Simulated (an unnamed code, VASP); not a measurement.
## Cross-check of Hf2CCl2 (Hf2CCl2 MXene bilayer, AA) between VASP and the unnamed code

Wanted: the spread between two codes on one cell, functional and k mesh. Of the first pair: The structure shown is the start of the unnamed-code relaxation below; VASP solves that cell, so the two are compared at the walk's first step.

Program: the unnamed code. Level of theory: plane waves, with VASP 6.6.1 beside it; PBE with D3(BJ). Results are calculated unless marked as measured.

## 1. Starting point

The cell holds 10 atoms: 4 Cl, 4 Hf and 2 C. Cell: a = 3.289 Å, b = 3.289 Å, c = 61.766 Å, α = 90.0°, β = 90.0°, γ = 120.0°. Vacuum lies along c.

## 2. The unnamed code: relaxation, PBE with D3(BJ)

The unnamed code runs on its default PAW (the set named soft_2) files.

The two programs are compared at the cell with which this relaxation starts, whose forces are those of its first step.

The input, input.yaml:

```yaml
crystal:
  lattice:
    - [3.289, 0.0, 0.0]
    - [-1.6445, 2.848357553, 0.0]
    - [0.0, 0.0, 61.7656770306]
  atoms:
    - { symbol: Cl, position: [0.3333333333, 0.6666666667, 0.3756131417] }
    - { symbol: Hf, position: [0.6666666667, 0.3333333333, 0.4042482603] }
    - { symbol: C, position: [0.0, 0.0, 0.4252591491] }
    - { symbol: Hf, position: [0.3333333333, 0.6666666667, 0.4462700379] }
    - { symbol: Cl, position: [0.6666666667, 0.3333333333, 0.4749051565] }
    - { symbol: Cl, position: [0.3333333333, 0.6666666667, 0.5250948435] }
    - { symbol: Hf, position: [0.6666666667, 0.3333333333, 0.5537299621] }
    - { symbol: C, position: [0.0, 0.0, 0.5747408509] }
    - { symbol: Hf, position: [0.3333333333, 0.6666666667, 0.5957517397] }
    - { symbol: Cl, position: [0.6666666667, 0.3333333333, 0.6243868583] }
  periodic: [true, true, false]
kpoints:
  mp_grid: { grid: [12, 12, 1] }
hamiltonian:
  xc: pbe
  dispersion: d3bj
scf:
  occupations: { method: fermi_dirac, width: 0.05 }
  convergence: { dr2_threshold: 1.0e-09 }
relax:
  f_tol: 0.004
  max_steps: 90
  cell: {}
output:
  write_potential: true
  write_density: true
  volumetric_format: npy
```

On the command line:

```bash
> dft run input.yaml --threads 4 --pin off --max-ram 12288MiB --backend cpu --events-out ev --progress --plain --runs-dir out
```

Numbers of over 12 decimals in the logs are rounded to 6 here.

Log:

```text
Warning: relax.cell: scf.convergence.dr2_threshold = 1e-9 eV is looser than the 1.55420063816e-10 eV advised for a relaxation that steers and ends on the stress (1e-10 eV for each atom of the cell: 10, times the square of relax.cell.stress_2d_tol = 0.05 N/m over 25.4 Å (the atoms' height at the walk's start and 5 Å past either face), 1.971e-2 GPa, over a crystal's default 0.05). What an SCF threshold leaves in a stress goes as its square root, and in the free energy as the threshold itself, and one threshold admits the most on a small cell: [figures from the program's tests cut] Set scf.convergence.dr2_threshold to 1.55420063816e-10 eV or tighter. [rest of the remark cut]
Engine: dft, aarch64-unknown-linux-gnu
Pseudopotentials: kind: paw
Pseudopotential: Cl, paw, valence charge 7, recommended cutoff 420 eV (normal), Cl.paw
Pseudopotential: Hf, paw, valence charge 26, recommended cutoff 420 eV (normal), Hf.paw
Pseudopotential: C, paw, valence charge 4, recommended cutoff 420 eV (normal), C.paw
Functional definition: PBE
  parameter kappa = 0.804
  parameter beta = 0.066725
  exchange = pbe_x(kappa = kappa, mu = beta*pi^2/3)
  correlation = pbe_c(beta = beta)
Crystal: 10 atoms, lattice volume = 578.636 Å³
Basis set: ecut = 420 eV, 11499 PW (Γ), exchange–correlation on 48×48×864 points (8 copies of the dense FFT grid, shifted against one another)
Bands: 84, of which v1, the nominal top of the filled ones, is band 70 counted from 1 (69 counted from 0)
Symmetry: 12 space group operations
Space group: P-3m1 (ITA 164), of the structure as read, at distance tolerance 8.3e-5 Å
k-points: 19 of 144
Non-local potential: Cl, projectors of the file, l = 0: 2, l = 1: 2, l = 2: 2
Non-local potential: Hf, projectors of the file, l = 0: 3, l = 1: 2, l = 2: 2, l = 3: 3
Non-local potential: C, projectors of the file, l = 0: 2, l = 1: 2, l = 2: 1
PAW form: soft (Blöchl's): semilocal exchange-correlation on the pseudo side does not see the compensation charge
PAW one-centre angular grid: Cl, 110 points (default); XC on 64 Gauss nodes
PAW one-centre angular grid: Hf, 590 points (default); XC on 64 Gauss nodes
PAW one-centre angular grid: C, 110 points (default); XC on 64 Gauss nodes
Initial density: superposition of atomic densities (neutral atoms: chi_scale 0, normalization atom), corrected by the library's trained network
Initial wavefunctions: pseudopotential atomic-orbital guess
Functional: x = pbe(κ = 0.804, μ = 0.219515), c = pbe(β = 0.066725)
SCF iter   1: F=—  HF=-67721.989440 eV  |F-HF|=—  |Δ(HF+E_count)|=         —  Δρ=2.51e-3  dr2=1.61e-1  ethr=1.77e-3  ⟨swp⟩=11.5  Hψ=9407  notcnv=0  defer=36
preconditioner: auto → LDOS  [metal: Δε(μ)=0.058 eV  Ē_g=16.811 eV  σ=0.050 eV  W_gap=0.28  n_scr=42 (ndim 8)  ℏωp=17.7 eV  f_vac=0.703  D(μ)=3.13/eV (n_scr^D=18)  β→1.0]
SCF iter   2: F=—  HF=-67721.970826 eV  |F-HF|=—  |Δ(HF+E_count)|=   1.86e-2  Δρ=2.15e-3  dr2=4.16e-2  ethr=1.15e-4  ⟨swp⟩=3.9  Hψ=3642  notcnv=0  defer=126
SCF iter   3: F=—  HF=-67721.963152 eV  |F-HF|=—  |Δ(HF+E_count)|=   7.67e-3  Δρ=4.32e-4  dr2=2.37e-3  ethr=2.97e-5  ⟨swp⟩=3.0  Hψ=2948  notcnv=0  defer=126
SCF iter   4: F=—  HF=-67721.962948 eV  |F-HF|=—  |Δ(HF+E_count)|=   2.04e-4  Δρ=1.11e-4  dr2=1.00e-4  ethr=1.70e-6  ⟨swp⟩=3.4  Hψ=3787  notcnv=0  defer=126
SCF iter   5: F=—  HF=-67721.962935 eV  |F-HF|=—  |Δ(HF+E_count)|=   1.28e-5  Δρ=4.64e-5  dr2=9.64e-6  ethr=7.17e-8  ⟨swp⟩=3.7  Hψ=4004  notcnv=0  defer=126
SCF iter   6: F=—  HF=-67721.962969 eV  |F-HF|=—  |Δ(HF+E_count)|=   3.35e-5  Δρ=1.61e-5  dr2=1.42e-6  ethr=6.88e-9  ⟨swp⟩=3.0  Hψ=3578  notcnv=0  defer=126
SCF iter   7: F=—  HF=-67721.962969 eV  |F-HF|=—  |Δ(HF+E_count)|=   5.54e-7  Δρ=5.57e-6  dr2=1.16e-7  ethr=1.02e-9  ⟨swp⟩=3.4  Hψ=4012  notcnv=0  defer=126
SCF iter   8: F=—  HF=-67721.962969 eV  |F-HF|=—  |Δ(HF+E_count)|=   3.80e-7  Δρ=1.95e-6  dr2=1.52e-8  ethr=8.30e-11  ⟨swp⟩=3.4  Hψ=3566  notcnv=0  defer=126
SCF iter   9: F=-67721.962970 eV  HF=-67721.962970 eV  |F-HF|=9.20e-9  |Δ(HF+E_count)|=   6.31e-8  Δρ=3.65e-7  dr2=5.43e-10  ethr=1.00e-12  ⟨swp⟩=11.9  Hψ=17855  notcnv=0
SCF 1 converged in 9 iterations: F = -67721.962970 eV  dr2 = 5.43e-10
  greatest PAW one-centre occupation: 0.998 electrons in one spin orbital (limit 2), on the Hf atom at site 8 (counted from 0), in its partial waves of l = 0
[...]
iter 1 solved again at ethr=3.26e-7 eV; its pass at ethr=3.10e-3 eV (dr2=4.57e-4 eV) is discarded
SCF iter   1: F=—  HF=-67722.570498 eV  |F-HF|=—  |Δ(HF+E_count)|=         —  Δρ=1.33e-6  dr2=1.12e-8  ethr=3.26e-7  ⟨swp⟩=6.1  Hψ=17691  notcnv=0
eigensolver tolerance schedule: the retry pair's looser diagonalisation over-reported the residual by 40844.84 of it (diagonalisation noise at an unbounded share of the residual, at the tolerance the schedule requests for it); recorded, not acted on — ethr = c·dr2/N_el stays at c = 1.0e-1
preconditioner: auto → LDOS  [insulator: Δε(μ)=0.223 eV  Ē_g=16.803 eV  σ=0.050 eV  W_gap=0.69  n_scr=40 (ndim 8)  ℏωp=17.3 eV  f_vac=0.712  D(μ)=1.56/eV (n_scr^D=12)  ε∞_Penn≈2.1  β→1.0]
SCF iter   2: F=—  HF=-67722.570509 eV  |F-HF|=—  |Δ(HF+E_count)|=   1.06e-5  Δρ=1.97e-6  dr2=4.82e-8  ethr=7.99e-12  ⟨swp⟩=7.3  Hψ=8462  notcnv=0
SCF iter   3: F=—  HF=-67722.570509 eV  |F-HF|=—  |Δ(HF+E_count)|=   9.21e-9  Δρ=7.29e-7  dr2=2.87e-9  ethr=7.99e-12  ⟨swp⟩=2.7  Hψ=2401  notcnv=0
SCF iter   4: F=—  HF=-67722.570509 eV  |F-HF|=—  |Δ(HF+E_count)|=  3.49e-10  Δρ=4.50e-7  dr2=1.54e-9  ethr=2.05e-12  ⟨swp⟩=2.7  Hψ=2739  notcnv=0
SCF iter   5: F=-67722.570509 eV  HF=-67722.570509 eV  |F-HF|=1.08e-9  |Δ(HF+E_count)|=  8.73e-11  Δρ=1.14e-7  dr2=2.50e-10  ethr=1.00e-12  ⟨swp⟩=19.3  Hψ=14986  notcnv=0
SCF 9 converged in 5 iterations: F = -67722.570509 eV  dr2 = 2.50e-10
relax step   9: F+E_penalty+E_count = -67722.57050901 eV  Δ(F+E_penalty+E_count) = -3.628e-5 eV  max|allowed force component| = 1.563e-3 eV/Å  Δτ_max = 0.0000 Å  P = +0.032 N/m  Ω = 610.381 Å³  fix = [c, alpha, beta]  reactions: c +0.000 N/m  stress off target by 3.24e-2 N/m on what of the cell is left free  SCF on the basis re-selected at this cell (its energy is not comparable with the rows above)  (5 SCF iters)
basis re-selected at this cell: Δ(F+E_penalty+E_count) = -3.628e-5 eV, ΔP = +0.000 N/m vs the last step (what re-selecting the basis moved, of the pressure what is left beyond the Pulay correction that the steps carried, after the strain that the cell walked since its last selection, with what the two solves' SCF thresholds leave and, on support functions, any second-order correction that the steps lacked; it is no m [...]
SCF converged after 5 iterations
Free energy (F): -67722.570509 eV
Harris-Foulkes:  -67722.570509 eV  (|F-HF|=1.08e-9)
Internal energy: -67722.557023 eV  (E = F + TS)
E sigma→0 (E₀):  -67722.563766 eV
Entropy (-TS):   -0.013486 eV (-1.349 meV/atom)
Fermi energy:    -3.889409 eV
--- Per-component energies (eV) ---
  E_band       = -2866.177606
  E_kinetic    = 2523.542452
  E_local      = -1814410.862416  (includes V_loc(G=0)·N_el)
  E_nonlocal   = -4808.886598
  E_hartree    = 904906.686065
  E_xc         = -1729.378732
  E_vxc        = -1678.939369  (∫ρ·V_xc dr)
  E_paw        = -30544.118317  (= ΣΔE_a)
  E_vpaw       = 5695.601697  (= ΣTr[D̂ρ^β])
  E_aug_tail   = 0.000371  (compensation charges beyond the density's cutoff)
  E_ewald      = 876343.320810
  E_disp       = -2.860657  (pairwise vdW)
  E_smearing   = -0.013486  (= −TS)
  E_closure    = -0.000000  (closes the sum)
  Σ components = -67722.570509   (vs F -67722.570509, Δ=0.00e0)
--- Forces (eV/Å), atoms counted from 1 ---
  atom   1  Cl    -0.00000000    -0.00000000    -0.00156289
  atom   2  Hf    -0.00000000     0.00000000    -0.00095740
  atom   3  C      0.00000000    -0.00000000     0.00154303
  atom   4  Hf     0.00000000    -0.00000000     0.00015018
  atom   5  Cl    -0.00000000     0.00000000     0.00087858
  atom   6  Cl    -0.00000000    -0.00000000    -0.00087858
  atom   7  Hf     0.00000000     0.00000000    -0.00015018
  atom   8  C      0.00000000     0.00000000    -0.00154303
  atom   9  Hf    -0.00000000    -0.00000000     0.00095740
  atom  10  Cl     0.00000000     0.00000000     0.00156289
  max |Σ_I F_I| component: 4.60e-17 eV/Å
--- 2D stress c σ (N/m, compression-positive) ---
        0.032387      -0.000000      -0.000000
        0.000000       0.032387       0.000000
       -0.000000       0.000000       0.000000
  P = ½ c Tr σ = 0.0324 N/m
--- Band table (eV; the first three rows and the last of 19) ---
  k-point 0: bands = [... 66 lower, -6.8511, -6.8511, -3.8231, -3.8231, -3.8193, -3.8193, -3.2268, -3.2089, ... 10 higher]
  k-point 1: bands = [... 66 lower, -6.9547, -6.9308, -4.0705, -4.0654, -3.6591, -3.6534, -3.1767, -3.1387, ... 10 higher]
  k-point 2: bands = [... 66 lower, -7.0978, -7.0761, -4.6562, -4.6361, -3.2116, -3.2032, -3.0380, -2.9572, ... 10 higher]
  k-point 18: bands = [... 66 lower, -7.2241, -7.2167, -3.4019, -3.2852, -2.9187, -2.9187, -2.9018, -2.9018, ... 10 higher]
  the weakly bound empty levels are not read free of the cell's end (no_gap_told)
--- Relaxed structure (7 steps of the walk, 7 accepted, 2 SCFs on fresh bases) ---
  F+E_penalty+E_count = -67722.57050901 eV   max|allowed force component| = 1.563e-3 eV/Å   (the final SCF, on the basis selected at the relaxed cell)
  cell:  # Å, volume = 610.3814 Å³
    - [3.378016, 0, 0]
    - [-1.689008, 2.925448, 0]
    - [0, 0, 61.7656770306]
  atoms:
    - { symbol: Cl, position: [0.333333, 0.666667, 0.379756] }
    - { symbol: Hf, position: [0.666667, 0.333333, 0.408723] }
    - { symbol: C, position: [5.759975194352154e-18, 0, 0.427652] }
    - { symbol: Hf, position: [0.333333, 0.666667, 0.446594] }
    - { symbol: Cl, position: [0.666667, 0.333333, 0.475443] }
    - { symbol: Cl, position: [0.333333, 0.666667, 0.524557] }
    - { symbol: Hf, position: [0.666667, 0.333333, 0.553406] }
    - { symbol: C, position: [-5.7599751943521535e-18, 0, 0.572348] }
    - { symbol: Hf, position: [0.333333, 0.666667, 0.591277] }
    - { symbol: Cl, position: [0.666667, 0.333333, 0.620244] }
```

Elapsed: 2.2 min, on 4 threads of Arm Neoverse V2, shared host; peak memory 1.8 GiB.

(Part 1 of 2 ends here.)

[Lines on the potential files, build, host, timing and source positions are cut from VASP's logs without a mark.]

[Logs are printed without paths, hosts, clocks, repeated set-up lines and the standing remarks that a program may print on its own settings, such as how far it seeks lower states.]

[Hosts, paths, dates, database ids (printed as entryN), source tags and the programs' standing remarks are cut or masked in the printed files.]

[VASP runs that did not converge can be left out without a line of their own.]
